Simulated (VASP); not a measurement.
# Bi2S2O (I4/mmm) in VASP: a series of runs

The runs below take Bi2S2O through relaxation of cell and atoms, single point, with PBEsol.

Everything below comes from runs of VASP 6.6.1. Logs are shortened: lines on timing, memory, paths and dates and some standing lists are left out, and cuts for length are marked.

### Step 1. The cell of the first run

The structure is tetragonal, space group I4/mmm (No. 139). The conventional cell has a = 4.486 Å, b = 4.486 Å, c = 10.882 Å, α = 90.00°, β = 90.00°, γ = 90.00°. Bi (site symmetry 4mm) has 4 S at 2.60 Å and 1 Bi at 2.81 Å and 4 O at 3.47 Å within 3.5 Å. Within 3.6 Å of S (site symmetry -4m2) lie 4 Bi at 2.60 Å and 4 S at 3.17 Å and 4 O at 3.53 Å. Within 4.6 Å of O (site symmetry 4/mmm) lie 10 Bi at 3.47 to 4.04 Å and 8 S at 3.53 Å and 4 O at 4.49 Å.

### Step 2. Relaxation of cell and atoms, PBEsol

The input, INCAR:

```
ALGO = Normal
EDIFF = 1E-6
EDIFFG = -0.04
ENCUT = 600
GGA = PS
IBRION = 2
ISIF = 3
ISMEAR = 0
LASPH = T
LCHARG = F
LREAL = F
LWAVE = F
NELM = 100
NSW = 90
PREC = Accurate
SIGMA = 0.1
```

The input, KPOINTS:

```
k-points
0
Gamma
  6 6 6
```

The input, POSCAR:

```
Bi2S2O
1.0
   -2.2428963044      2.2428963044      5.4410065352
    2.2428963044     -2.2428963044      5.4410065352
    2.2428963044      2.2428963044     -5.4410065352
Bi S O
2 2 1
Direct
    0.3711000000      0.3711000000      0.0000000000
    0.6289000000      0.6289000000      0.0000000000
    0.2500000000      0.7500000000      0.5000000000
    0.7500000000      0.2500000000      0.5000000000
    0.0000000000      0.0000000000      0.0000000000
```

Potentials or basis: VASP PAW PBE potentials, release 64 (Bi_d, S, O).

Command:

```
cat potpaw_PBE.64/Bi_d/POTCAR potpaw_PBE.64/S/POTCAR potpaw_PBE.64/O/POTCAR > POTCAR
mpirun -np 1 vasp_std > vasp.out
```

OUTCAR:

```text
EDIFF = 1E-6
   EDIFFG = -0.04
   ENCUT = 600
   GGA = PS
   IBRION = 2
   ISIF = 3
   ISMEAR = 0
   LASPH = T
   LREAL = F
   NELM = 100
   NSW = 90
   PREC = Accurate

 ion  position               nearest neighbor table
   1  0.371  0.371  0.000-   3 2.60   4 2.60   3 2.60   4 2.60   2 2.81
   2  0.629  0.629  0.000-   3 2.60   4 2.60   3 2.60   4 2.60   1 2.81
   3  0.250  0.750  0.500-   1 2.60   2 2.60   1 2.60   2 2.60
   4  0.750  0.250  0.500-   1 2.60   2 2.60   1 2.60   2 2.60
   5  0.000  0.000  0.000-

  LATTYP: Found a body centered tetragonal cell.
 ALAT       =     4.4857926088
 C/A-ratio  =     2.4258841234

  Lattice vectors:

 A1 = (  -2.2428963044,   2.2428963044,   5.4410065352)
 A2 = (   2.2428963044,  -2.2428963044,   5.4410065352)
 A3 = (   2.2428963044,   2.2428963044,  -5.4410065352)

Analysis of symmetry for initial positions (statically):
=====================================================================
 Subroutine PRICEL returns:
 Original cell was already a primitive cell.

 Routine SETGRP: Setting up the symmetry group for a
 body centered tetragonal supercell.

 Subroutine GETGRP returns: Found 16 space group operations
 (whereof 16 operations were pure point group operations)
 out of a pool of 16 trial point group operations.

The static configuration has the point symmetry D_4h.

Analysis of symmetry for dynamics (positions and initial velocities):
=====================================================================
 Subroutine PRICEL returns:
 Original cell was already a primitive cell.

 Routine SETGRP: Setting up the symmetry group for a
 body centered tetragonal supercell.

 Subroutine GETGRP returns: Found 16 space group operations
 (whereof 16 operations were pure point group operations)
 out of a pool of 16 trial point group operations.

The dynamic configuration has the point symmetry D_4h.

 Subroutine INISYM returns: Found 16 space group operations
 (whereof 16 operations are pure point group operations),
 and found     1 'primitive' translations

----------------------------------------------------------------------------------------

                                     Primitive cell

  volume of cell :     109.4858

  direct lattice vectors                    reciprocal lattice vectors
    -2.242896304  2.242896304  5.441006535     0.000000000  0.222926044  0.091894762
     2.242896304 -2.242896304  5.441006535     0.222926044  0.000000000  0.091894762
     2.242896304  2.242896304 -5.441006535     0.222926044  0.222926044  0.000000000

  length of vectors
     6.298072704  6.298072704  6.298072704     0.241123761  0.241123761  0.315265035

  position of ions in fractional coordinates (direct lattice)
     0.371100000  0.371100000  0.000000000
     0.628900000  0.628900000  0.000000000
     0.250000000  0.750000000  0.500000000
     0.750000000  0.250000000  0.500000000
     0.000000000  0.000000000  0.000000000

  ion indices of the primitive-cell ions
   primitive index   ion index
                 1           1
                 2           2
                 3           3
                 4           4
                 5           5

----------------------------------------------------------------------------------------

 KPOINTS: k-points

Automatic generation of k-mesh.
 Grid dimensions read from file:
 generate k-points for:    6    6    6

 Generating k-lattice:

  Cartesian coordinates                     Fractional coordinates (reciprocal lattice)
     0.000000000  0.037154341  0.015315794     0.166666667  0.000000000  0.000000000
     0.037154341  0.000000000  0.015315794     0.000000000  0.166666667  0.000000000
     0.037154341  0.037154341  0.000000000     0.000000000  0.000000000  0.166666667

  Length of vectors
     0.040187294  0.040187294  0.052544172

  Shift w.r.t. Gamma in fractional coordinates (k-lattice)
     0.000000000  0.000000000  0.000000000

 Subroutine IBZKPT returns following result:
 ===========================================

 Found     30 irreducible k-points:

 Following reciprocal coordinates:
            Coordinates               Weight
  0.000000  0.000000  0.000000      1.000000
  0.166667  0.000000  0.000000      8.000000
  0.333333  0.000000 -0.000000      8.000000
  0.500000  0.000000  0.000000      4.000000
  0.166667  0.166667 -0.000000      8.000000
  0.333333  0.166667 -0.000000     16.000000
[... 16 lines left out ...]
 -0.333333 -0.333333  0.166667      8.000000
 -0.166667 -0.333333  0.166667      8.000000
 [... further k-points ...]
   k-points           NKPTS =     30   k-points in BZ     NKDIM =     30   number of bands    NBANDS=     28
   number of dos      NEDOS =    301   number of ions     NIONS =      5
   total plane-waves  NPLWV = 125000
   dimension x,y,z NGX =    50 NGY =   50 NGZ =   50
   dimension x,y,z NGXF=   100 NGYF=  100 NGZF=  100
   ions per type =               2   2   1
   NGX,Y,Z   is equivalent  to a cutoff of  13.20, 13.20, 13.20 a.u.
   NGXF,Y,Z  is equivalent  to a cutoff of  26.40, 26.40, 26.40 a.u.
 SYSTEM =  unknown system
   PREC   = accura    normal or accurate (medium, high low for compatibility)
   ISTART =      0    job   : 0-new  1-cont  2-samecut
   ICHARG =      2    charge: 1-file 2-atom 10-const
   ISPIN  =      1    spin polarized calculation?
   LNONCOLLINEAR =      F non collinear calculations
   LSORBIT =      F    spin-orbit coupling
   LASPH  =      T    aspherical Exc in radial PAW
   ENCUT  =  600.0 eV  44.10 Ry    6.64 a.u.  12.58 12.58 12.58*2*pi/ulx,y,z
   NELM   =    100;   NELMIN=  2; NELMDL= -5     # of ELM steps
   EDIFF  = 0.1E-05   stopping-criterion for ELM
   LREAL  =      F    real-space projection
   EDIFFG = -.4E-01   stopping-criterion for IOM
   NSW    =     90    number of steps for IOM
   IBRION =      2    ionic relax: 0-MD 1-quasi-New 2-CG
   NFREE  =      1    steps in history (QN), initial steepest desc. (CG)
   ISIF   =      3    stress and relaxation
   ISYM   =      2    0-nonsym 1-usesym 2-fastsym
   POTIM  = 0.5000    time-step for ionic-motion
   TEBEG  =    0.0;   TEEND  =   0.0 temperature during run
   PSTRESS=    0.0 pullay stress
   NELECT =      48.0000    total number of electrons
   NUPDOWN=      -1.0000    fix difference up-down
   EMIN   =  10.00;   EMAX   =-10.00  energy-range for DOS
   EFERMI =   0.00;   METHOD = LEGACY
   ISMEAR =     0;   SIGMA  =   0.10  broadening in eV -4-tet -1-fermi 0-gaus
   EFERMI_NEDOS =   21; number of points for ismear=-14 and -15
   IALGO  =     38    algorithm
   IMIX   =      4    mixing-type and parameters
     AMIX     =   0.40;   BMIX     =  1.00
     AMIX_MAG =   1.60;   BMIX_MAG =  1.00
  volume/ion in A,a.u.               =      21.90       147.77
  Fermi-wavevector in a.u.,A,eV,Ry     =   1.243663  2.350182 21.044098  1.546698
  Thomas-Fermi vector in A             =   2.377964
   LORBIT       =      0    0 simple, 1 ext, 2 COOP (PROOUT), +10 PAW based schemes
   GGA     = PS    functional components
   LHFCALC =     F    Hartree Fock is set to
   AEXX    =    0.0000 exact exchange contribution
   IVDW    =     0    specifies the selected vdW correction
   LEPSILON=     F    determine dielectric tensor
   LRPA    =     F    only Hartree local field effects (RPA)
 conjugate gradient relaxation of ions
 non-spin polarized calculation
 Gauss-broadening in eV      SIGMA  =   0.10
  energy-cutoff  :      600.00
  volume of cell :      109.49
 maximum number of plane-waves:      3682
   NGX = 25   NGY = 25   NGZ = 25

--------------------------------------- Ionic step        1  -------------------------------------------

 number of electron      48.0000004 magnetization

 Free energy of the ion-electron system (eV)
  ---------------------------------------------------
  ext. energy  EPLUGINS =         0.00000000
  ---------------------------------------------------
  free energy    TOTEN  =       -20.75964387 eV

  energy without entropy =      -20.75176677  energy(sigma->0) =      -20.75570532

 E-fermi :   5.9288     XC(G=0): -10.1537

 val. band max:        5.8744217864   @ k =   0.5000   0.0000   0.0000
 cond. band min:       5.9366454452   @ k =  -0.1667   0.1667   0.0000
 fundamental gap:      0.0622236587
 Fermi energy:         5.9288240588

 k-point     1 :       0.0000    0.0000    0.0000
  band No.  band energies     occupation
      1     -17.7487      2.00000
      2     -17.5308      2.00000
      3     -17.5308      2.00000
      4     -17.4510      2.00000
      5     -17.4253      2.00000
      6     -17.3793      2.00000
[... 733 lines left out ...]
     27       7.8209      0.00000
     28       8.8729      0.00000

 [... further k-points ...]

------------------------ aborting loop because EDIFF is reached ----------------------------------------

  FORCE on cell =-STRESS in cart. coord.  units (eV):
  Direction    XX          YY          ZZ          XY          YZ          ZX
  --------------------------------------------------------------------------------------
  -------------------------------------------------------------------------------------
  Total        3.5117640      3.5117640     10.7570876      0.0000000      0.0000000     -0.0000000
  in kB       51.3899594     51.3899594    157.4155594      0.0000000      0.0000000     -0.0000000
  external PRESSURE =      86.7318260 kB  Pullay stress =       0.0000000 kB
[... 24 lines left out ...]
  energy  without entropy=      -20.7517667748  energy(sigma->0) =      -20.75570532

--------------------------------------- Ionic step        2  -------------------------------------------

 number of electron      47.9999995 magnetization

 E-fermi :   4.2816     XC(G=0):  -9.3619

 val. band max:        4.2554983082   @ k =   0.5000   0.0000   0.0000
 cond. band min:       4.3080512414   @ k =  -0.1667  -0.1667   0.1667
 fundamental gap:      0.0525529332
 Fermi energy:         4.2815844407

 k-point     1 :       0.0000    0.0000    0.0000
  band No.  band energies     occupation
      1     -19.2096      2.00000
      2     -19.1539      2.00000
      3     -19.1464      2.00000
      4     -19.1464      2.00000
      5     -19.1344      2.00000
      6     -19.1132      2.00000
[... 733 lines left out ...]
     27       5.9614      0.00000
     28       6.4400      0.00000

 [... further k-points ...]

------------------------ aborting loop because EDIFF is reached ----------------------------------------

  FORCE on cell =-STRESS in cart. coord.  units (eV):
  Direction    XX          YY          ZZ          XY          YZ          ZX
  --------------------------------------------------------------------------------------
  -------------------------------------------------------------------------------------
  Total       -2.8655395     -2.8655395     -0.6794811      0.0000000      0.0000000      0.0000000
  in kB      -35.5410107    -35.5410107     -8.4275385      0.0000000      0.0000000      0.0000000
  external PRESSURE =     -26.5031866 kB  Pullay stress =       0.0000000 kB
[... 59 lines left out ...]
  FREE ENERGIE OF THE ION-ELECTRON SYSTEM (eV)
  ---------------------------------------------------
  free  energy   TOTEN  =       -21.2756904806 eV

  energy  without entropy=      -21.2607570441  energy(sigma->0) =      -21.26822376

[... ionic steps 4 to 12 ...]

--------------------------------------- Ionic step       13  -------------------------------------------

 number of electron      48.0000000 magnetization

------------------------ aborting loop because EDIFF is reached ----------------------------------------

  FORCE on cell =-STRESS in cart. coord.  units (eV):
  Direction    XX          YY          ZZ          XY          YZ          ZX
  --------------------------------------------------------------------------------------
  -------------------------------------------------------------------------------------
  Total        0.1650091      0.1650091      0.1800049      0.0000000     -0.0000000      0.0000000
  in kB        2.1885722      2.1885722      2.3874672      0.0000000     -0.0000000      0.0000000
  external PRESSURE =       2.2548705 kB  Pullay stress =       0.0000000 kB
[... 63 lines left out ...]
  energy  without entropy=      -21.3594022303  energy(sigma->0) =      -21.36469803

--------------------------------------- Ionic step       15  -------------------------------------------

 number of electron      48.0000001 magnetization

 Free energy of the ion-electron system (eV)
  ---------------------------------------------------
  ext. energy  EPLUGINS =         0.00000000
  ---------------------------------------------------
  free energy    TOTEN  =       -21.37053699 eV

  energy without entropy =      -21.35985207  energy(sigma->0) =      -21.36519453

 E-fermi :   4.8332     XC(G=0):  -9.6768

 val. band max:        4.7866012293   @ k =  -0.1667   0.1667   0.1667
 cond. band min:       4.8562556390   @ k =  -0.3333   0.5000   0.3333
 fundamental gap:      0.0696544098
 Fermi energy:         4.8331760169

 k-point     1 :       0.0000    0.0000    0.0000
  band No.  band energies     occupation
      1     -18.5429      2.00000
      2     -18.4807      2.00000
      3     -18.4729      2.00000
      4     -18.4729      2.00000
      5     -18.4627      2.00000
      6     -18.4372      2.00000
[... 733 lines left out ...]
     27       6.6383      0.00000
     28       7.4274      0.00000

 [... further k-points ...]

------------------------ aborting loop because EDIFF is reached ----------------------------------------

  FORCE on cell =-STRESS in cart. coord.  units (eV):
  Direction    XX          YY          ZZ          XY          YZ          ZX
  --------------------------------------------------------------------------------------
  -------------------------------------------------------------------------------------
  Total       -0.0055675     -0.0055675      0.0620707      0.0000000     -0.0000000      0.0000000
  in kB       -0.0737327     -0.0737327      0.8220250      0.0000000     -0.0000000      0.0000000
  external PRESSURE =       0.2248532 kB  Pullay stress =       0.0000000 kB
[... 20 lines left out ...]
  FREE ENERGIE OF THE ION-ELECTRON SYSTEM (eV)
  ---------------------------------------------------
  free  energy   TOTEN  =       -21.3705369893 eV

  energy  without entropy=      -21.3598520742  energy(sigma->0) =      -21.36519453

 reached required accuracy - stopping structural energy minimisation
```

It took 17 min on 1 thread of AMD EPYC 9R45 (Zen 5), shared host; peak memory 0.41 GiB.

Results:

- Free energy: -21.3705 eV
- Relaxed volume: 24.20 Å³/atom
- Relaxed cell: a = 6.921 Å, b = 6.921 Å, c = 6.921 Å, α = 142.69°, β = 142.69°, γ = 53.79°
- Space group after relaxing (to 0.1 Å): I4/mmm (No. 139)
- Energy gained by relaxing: 122.2 meV/atom
- Ionic steps: 15
- Pressure after relaxing: 0.0 GPa
- Largest force after relaxing: 0.005 eV/Å
- Band gap on the k mesh: zero (bands 24 and 25 overlap by 0.18 eV)

Forces on the atoms (eV/Å):
```
Bi   0.000  0.000 -0.005
Bi   0.000  0.000  0.005
S    0.000  0.000  0.000
S    0.000  0.000  0.000
O    0.000  0.000  0.000
```

Stress tensor (GPa, compression positive):
```
-0.01  0.00  0.00
 0.00 -0.01  0.00
 0.00  0.00  0.08
```

The path:
| step | energy change (eV) | largest force (eV/Å) | pressure (GPa) | volume (Å³) |
| --- | --- | --- | --- | --- |
| 1 | 0.0000 | 0.9912 | 8.67 | 109.49 |
| 2 | -0.4923 | 0.2161 | -2.65 | 129.18 |
| 3 | -0.5160 | 0.2057 | -0.99 | 124.92 |
| 4 | -0.5161 | 0.2041 | -1.13 | 125.24 |
| 5 | -0.5603 | 0.3726 | 0.19 | 123.26 |
| 6 | -0.5621 | 0.5093 | 0.53 | 122.78 |
| 7 | -0.5905 | 0.3652 | -0.04 | 123.18 |
| 8 | -0.6000 | 0.2299 | -0.54 | 123.48 |
| 9 | -0.6091 | 0.1258 | -0.09 | 121.82 |
| 10 | -0.6106 | 0.0619 | 0.17 | 120.91 |
| 11 | -0.6106 | 0.0559 | 0.16 | 120.85 |
| 12 | -0.6106 | 0.0469 | 0.22 | 120.72 |
| 13 | -0.6106 | 0.0551 | 0.23 | 120.80 |
| 14 | -0.6103 | 0.0912 | -0.22 | 121.24 |
| 15 | -0.6109 | 0.0053 | 0.02 | 120.98 |

Final structure:
```xyz
5
Lattice="-2.2136 2.2136 6.1724 2.2136 -2.2136 6.1724 2.2136 2.2136 -6.1724" Properties=species:S:1:pos:R:3 pbc="T T T"
Bi    0.0000    0.0000    4.5853
Bi    0.0000    0.0000    7.7595
S     2.2136    0.0000    3.0862
S     0.0000    2.2136    3.0862
O     0.0000    0.0000    0.0000
```

Caveat: the PAW data sets were made with another functional, which shifts forces and pressure a little; spin-orbit coupling is left out, which moves the levels of the heavy elements.

(Part 1 of 2 ends here.)

The gap in the log of VASP goes by the Fermi energy; the results here count the filled bands.